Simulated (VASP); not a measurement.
# La (Im-3m) in VASP: a series of runs

The runs below take La through relaxation of cell and atoms, single point, with r2SCAN.

Program: VASP 6.6.1. These are calculated values, not measurements. Logs are shortened: lines on timing, memory, paths and dates and some standing lists are left out, and cuts for length are marked.

### 1 The crystal as given

The structure is cubic, space group Im-3m (No. 229). Conventional cell: a = 4.210 Å, b = 4.210 Å, c = 4.210 Å, α = 90.00°, β = 90.00°, γ = 90.00°. La (site symmetry m-3m) has 8 La at 3.65 Å as nearest neighbours.

The cell was built by a generator and needn't be a form met in nature.

### 2 Relaxation of cell and atoms, r2SCAN

Contents of POSCAR:

```
La
1.0
    4.2100000000      0.0000000000      0.0000000000
    0.0000000000      4.2100000000      0.0000000000
    0.0000000000      0.0000000000      4.2100000000
La
2
Direct
    0.0000000000      0.0000000000      0.0000000000
    0.5000000000      0.5000000000      0.5000000000
```

Contents of INCAR.step1:

```
PREC = Accurate
ENCUT = 600
ISMEAR = -1
SIGMA = 0.05
LREAL = False
LASPH = True
NELM = 100
GGA = PE
ALGO = Normal
EDIFF = 1E-4
LWAVE = True
LCHARG = False
```

Contents of INCAR.step2:

```
PREC = Accurate
ENCUT = 600
EDIFF = 1E-7
ISMEAR = -1
SIGMA = 0.05
LREAL = False
LASPH = True
NELM = 100
ALGO = Normal
ISIF = 3
LWAVE = False
LCHARG = False
METAGGA = R2SCAN
LMIXTAU = True
IBRION = 2
NSW = 80
EDIFFG = -0.01
ISTART = 1
```

Contents of KPOINTS:

```
regular mesh
0
Gamma
  5 5 5
```

Potentials or basis: VASP PAW PBE potentials, release 64 (La).

The run is started by

```sh
$ cat potpaw_PBE.64/La/POTCAR > POTCAR
$ cp INCAR.step1 INCAR
$ mpirun -np 1 vasp_std > vasp.out
$ cp INCAR.step2 INCAR
$ mpirun -np 1 vasp_std > vasp.out
```

OUTCAR:

```text
PREC = Accurate
   ENCUT = 600
   EDIFF = 1E-7
   ISMEAR = -1
   LREAL = False
   LASPH = True
   NELM = 100
   ISIF = 3
   METAGGA = R2SCAN
   IBRION = 2
   NSW = 80
   EDIFFG = -0.01
   ISTART = 1

 ion  position               nearest neighbor table
   1  0.000  0.000  0.000-   2 3.65   2 3.65   2 3.65   2 3.65   2 3.65   2 3.65   2 3.65   2 3.65

   2  0.500  0.500  0.500-   1 3.65   1 3.65   1 3.65   1 3.65   1 3.65   1 3.65   1 3.65   1 3.65

  LATTYP: Found a simple cubic cell.
 ALAT       =     4.2100000000

  Lattice vectors:

 A1 = (   4.2100000000,   0.0000000000,   0.0000000000)
 A2 = (   0.0000000000,   4.2100000000,   0.0000000000)
 A3 = (   0.0000000000,   0.0000000000,   4.2100000000)

Analysis of symmetry for initial positions (statically):
=====================================================================
 Subroutine PRICEL returns following result:

  LATTYP: Found a body centered cubic cell.
 ALAT       =     4.2100000000

  Lattice vectors:

 A1 = (   2.1050000000,   2.1050000000,  -2.1050000000)
 A2 = (  -2.1050000000,   2.1050000000,   2.1050000000)
 A3 = (   2.1050000000,  -2.1050000000,   2.1050000000)

   2 primitive cells build up your supercell.

 Routine SETGRP: Setting up the symmetry group for a
 simple cubic supercell.

 Subroutine GETGRP returns: Found 48 space group operations
 (whereof 48 operations were pure point group operations)
 out of a pool of 48 trial point group operations.

The static configuration has the point symmetry O_h .

Analysis of symmetry for dynamics (positions and initial velocities):
=====================================================================
 Subroutine PRICEL returns following result:

  LATTYP: Found a body centered cubic cell.
 ALAT       =     4.2100000000

  Lattice vectors:

 A1 = (   2.1050000000,   2.1050000000,  -2.1050000000)
 A2 = (  -2.1050000000,   2.1050000000,   2.1050000000)
 A3 = (   2.1050000000,  -2.1050000000,   2.1050000000)

   2 primitive cells build up your supercell.

 Routine SETGRP: Setting up the symmetry group for a
 simple cubic supercell.

 Subroutine GETGRP returns: Found 48 space group operations
 (whereof 48 operations were pure point group operations)
 out of a pool of 48 trial point group operations.

The dynamic configuration has the point symmetry O_h .

 Subroutine INISYM returns: Found 48 space group operations
 (whereof 48 operations are pure point group operations),
 and found     2 'primitive' translations

----------------------------------------------------------------------------------------

                                     Primitive cell

  volume of cell :      37.3092

  direct lattice vectors                    reciprocal lattice vectors
     2.105000000  2.105000000 -2.105000000     0.237529691  0.237529691  0.000000000
    -2.105000000  2.105000000  2.105000000    -0.000000000  0.237529691  0.237529691
     2.105000000 -2.105000000  2.105000000     0.237529691  0.000000000  0.237529691

  length of vectors
     3.645966950  3.645966950  3.645966950     0.335917711  0.335917711  0.335917711

  position of ions in fractional coordinates (direct lattice)
     0.000000000  0.000000000  0.000000000

  ion indices of the primitive-cell ions
   primitive index   ion index
                 1           1

----------------------------------------------------------------------------------------

 KPOINTS: regular mesh

Automatic generation of k-mesh.
 Grid dimensions read from file:
 generate k-points for:    5    5    5

 Generating k-lattice:

  Cartesian coordinates                     Fractional coordinates (reciprocal lattice)
     0.047505938  0.000000000  0.000000000     0.200000000  0.000000000  0.000000000
     0.000000000  0.047505938  0.000000000     0.000000000  0.200000000  0.000000000
     0.000000000  0.000000000  0.047505938     0.000000000  0.000000000  0.200000000

  Length of vectors
     0.047505938  0.047505938  0.047505938

  Shift w.r.t. Gamma in fractional coordinates (k-lattice)
     0.000000000  0.000000000  0.000000000

 Subroutine IBZKPT returns following result:
 ===========================================

 Found     10 irreducible k-points:

 Following reciprocal coordinates:
            Coordinates               Weight
  0.000000  0.000000  0.000000      1.000000
  0.200000  0.000000  0.000000      6.000000
  0.400000  0.000000  0.000000      6.000000
  0.200000  0.200000  0.000000     12.000000
  0.400000  0.200000  0.000000     24.000000
  0.400000  0.400000  0.000000     12.000000
  0.200000  0.200000  0.200000      8.000000
  0.400000  0.200000  0.200000     24.000000
  0.400000  0.400000  0.200000     24.000000
  0.400000  0.400000  0.400000      8.000000
   k-points           NKPTS =     10   k-points in BZ     NKDIM =     10   number of bands    NBANDS=     15
   number of dos      NEDOS =    301   number of ions     NIONS =      2
   total plane-waves  NPLWV =  46656
   dimension x,y,z NGX =    36 NGY =   36 NGZ =   36
   dimension x,y,z NGXF=    72 NGYF=   72 NGZF=   72
   ions per type =               2
   NGX,Y,Z   is equivalent  to a cutoff of  14.22, 14.22, 14.22 a.u.
   NGXF,Y,Z  is equivalent  to a cutoff of  28.43, 28.43, 28.43 a.u.
 SYSTEM =  unknown system
   PREC   = accura    normal or accurate (medium, high low for compatibility)
   ISTART =      1    job   : 0-new  1-cont  2-samecut
   ICHARG =      0    charge: 1-file 2-atom 10-const
   ISPIN  =      1    spin polarized calculation?
   LNONCOLLINEAR =      F non collinear calculations
   LSORBIT =      F    spin-orbit coupling
   LASPH  =      T    aspherical Exc in radial PAW
   ENCUT  =  600.0 eV  44.10 Ry    6.64 a.u.   8.41  8.41  8.41*2*pi/ulx,y,z
   NELM   =    100;   NELMIN=  2; NELMDL=  0     # of ELM steps
   EDIFF  = 0.1E-06   stopping-criterion for ELM
   LREAL  =      F    real-space projection
   EDIFFG = -.1E-01   stopping-criterion for IOM
   NSW    =     80    number of steps for IOM
   IBRION =      2    ionic relax: 0-MD 1-quasi-New 2-CG
   NFREE  =      1    steps in history (QN), initial steepest desc. (CG)
   ISIF   =      3    stress and relaxation
   ISYM   =      2    0-nonsym 1-usesym 2-fastsym
   POTIM  = 0.5000    time-step for ionic-motion
   TEBEG  =    0.0;   TEEND  =   0.0 temperature during run
   PSTRESS=    0.0 pullay stress
   NELECT =      22.0000    total number of electrons
   NUPDOWN=      -1.0000    fix difference up-down
   EMIN   =  10.00;   EMAX   =-10.00  energy-range for DOS
   EFERMI =   0.00;   METHOD = LEGACY
   ISMEAR =    -1;   SIGMA  =   0.05  broadening in eV -4-tet -1-fermi 0-gaus
   EFERMI_NEDOS =   21; number of points for ismear=-14 and -15
   IALGO  =     38    algorithm
   IMIX   =      4    mixing-type and parameters
     AMIX     =   0.40;   BMIX     =  1.00
     AMIX_MAG =   1.60;   BMIX_MAG =  1.00
  volume/ion in A,a.u.               =      37.31       251.78
  Fermi-wavevector in a.u.,A,eV,Ry     =   1.089600  2.059045 16.153210  1.187227
  Thomas-Fermi vector in A             =   2.225806
   LORBIT       =      0    0 simple, 1 ext, 2 COOP (PROOUT), +10 PAW based schemes
   METAGGA = R2SCAN    functional components
   LHFCALC =     F    Hartree Fock is set to
   AEXX    =    0.0000 exact exchange contribution
   IVDW    =     0    specifies the selected vdW correction
   LEPSILON=     F    determine dielectric tensor
   LRPA    =     F    only Hartree local field effects (RPA)
 conjugate gradient relaxation of ions
 non-spin polarized calculation
  energy-cutoff  :      600.00
  volume of cell :       74.62
 maximum number of plane-waves:      2517
 NGX is ok and might be reduce to    36
   NGX = 17   NGY = 17   NGZ = 17

--------------------------------------- Ionic step        1  -------------------------------------------

 number of electron      22.0000003 magnetization

 Free energy of the ion-electron system (eV)
  ---------------------------------------------------
  ext. energy  EPLUGINS =         0.00000000
  ---------------------------------------------------
  free energy    TOTEN  =       -59.29737038 eV

  energy without entropy =      -59.24212455  energy(sigma->0) =      -59.26974746

------------------------ aborting loop because EDIFF is reached ----------------------------------------

  FORCE on cell =-STRESS in cart. coord.  units (eV):
  Direction    XX          YY          ZZ          XY          YZ          ZX
  --------------------------------------------------------------------------------------
  -------------------------------------------------------------------------------------
  Total        0.3237218      0.3237218      0.3237218     -0.0000000      0.0000000     -0.0000000
  in kB        6.9508237      6.9508237      6.9508237     -0.0000000      0.0000000     -0.0000000
  external PRESSURE =       6.9508237 kB  Pullay stress =       0.0000000 kB

 VOLUME and BASIS-vectors are now :
 -----------------------------------------------------------------------------
  energy-cutoff  :      600.00
  volume of cell :       74.62
      direct lattice vectors                 reciprocal lattice vectors
     4.210000000  0.000000000  0.000000000     0.237529691  0.000000000  0.000000000
     0.000000000  4.210000000  0.000000000     0.000000000  0.237529691  0.000000000
     0.000000000  0.000000000  4.210000000     0.000000000  0.000000000  0.237529691
[... 37 lines left out ...]
 POSITION                                       TOTAL-FORCE (eV/Angst)
 -----------------------------------------------------------------------------------
      4.24287     -0.00000     -0.00000         0.000000      0.000000      0.000000
      2.12144      2.12144      2.12144        -0.000000     -0.000000     -0.000000
 -----------------------------------------------------------------------------------
    total drift:                                0.000000      0.000000      0.000000

  FREE ENERGIE OF THE ION-ELECTRON SYSTEM (eV)
  ---------------------------------------------------
  free  energy   TOTEN  =       -59.3015947847 eV

  energy  without entropy=      -59.2462820952  energy(sigma->0) =      -59.27393844

--------------------------------------- Ionic step        3  -------------------------------------------

 number of electron      21.9999999 magnetization

 Free energy of the ion-electron system (eV)
  ---------------------------------------------------
  ext. energy  EPLUGINS =         0.00000000
  ---------------------------------------------------
  free energy    TOTEN  =       -59.30165770 eV

  energy without entropy =      -59.24634157  energy(sigma->0) =      -59.27399963

 E-fermi :   7.6969     XC(G=0): -10.0932

 val. band max:        7.6752602662   @ k =   0.4000   0.2000   0.2000
 cond. band min:       7.7089098740   @ k =   0.4000   0.4000   0.2000
 fundamental gap:      0.0336496077
 Fermi energy:         7.6968935777

 k-point     1 :       0.0000    0.0000    0.0000
  band No.  band energies     occupation
      1     -26.4765      2.00000
      2     -26.1416      2.00000
      3      -9.8982      2.00000
      4      -9.8982      2.00000
      5      -9.8982      2.00000
      6      -9.0370      2.00000
      7      -9.0370      2.00000
      8      -9.0370      2.00000
      9       4.3024      2.00000
     10       5.6433      2.00000
     11       5.6433      2.00000
     12       9.3720      0.00000
     13       9.3720      0.00000
     14       9.3720      0.00000
     15       9.4223      0.00000
[... 182 lines left out ...]
 POSITION                                       TOTAL-FORCE (eV/Angst)
 -----------------------------------------------------------------------------------
      0.00000      0.00000      0.00000         0.000000     -0.000000      0.000000
      2.12376      2.12376      2.12376        -0.000000      0.000000      0.000000
 -----------------------------------------------------------------------------------
    total drift:                                0.000000      0.000000      0.000000

  FREE ENERGIE OF THE ION-ELECTRON SYSTEM (eV)
  ---------------------------------------------------
  free  energy   TOTEN  =       -59.3016576958 eV

  energy  without entropy=      -59.2463415691  energy(sigma->0) =      -59.27399963

 reached required accuracy - stopping structural energy minimisation
```

Wall time 4.4 min (1 thread of AMD EPYC 7R43 (Zen 3), shared host); peak memory 0.2 GiB.

What came out:

| Item | Value |
| --- | --- |
| Free energy | -59.3017 eV |
| Relaxed volume | 38.32 Å³/atom |
| Relaxed cell | a = 4.248 Å, b = 4.248 Å, c = 4.248 Å, α = 90.00°, β = 90.00°, γ = 90.00° |
| Space group after relaxing (to 0.05 Å) | Im-3m (No. 229) |
| Energy gained by relaxing | 2.1 meV/atom |
| Ionic steps | 3 |
| Pressure after relaxing | 0.0 GPa |
| Band gap on the k mesh | none (metal or under the smearing width) |

The path:
```tsv
step	energy change (eV)	largest force (eV/Å)	pressure (GPa)	volume (Å³)
1	0.0000	0.0000	0.70	74.62
2	-0.0042	0.0000	0.08	76.38
3	-0.0043	0.0000	0.00	76.63
```

Final structure:
```xyz
2
Lattice="4.2475 0.0000 0.0000 0.0000 4.2475 0.0000 0.0000 0.0000 4.2475" Properties=species:S:1:pos:R:3 pbc="T T T"
La    0.0000    0.0000    0.0000
La    2.1238    2.1238    2.1238
```

Levels at points of the mesh, in eV from the Fermi level:
```csv
k point,band 8,band 9,band 10,band 11,band 12,band 13,band 14,band 15
"(0.00, 0.00, 0.00)",-16.73,-3.39,-2.05,-2.05,1.68,1.68,1.68,1.73
```

Caveat: the PAW data sets were made with another functional, which shifts forces and pressure a little. The run has no spin-orbit coupling, so splittings on La are missing.

(Continued in part 2 of 2.)
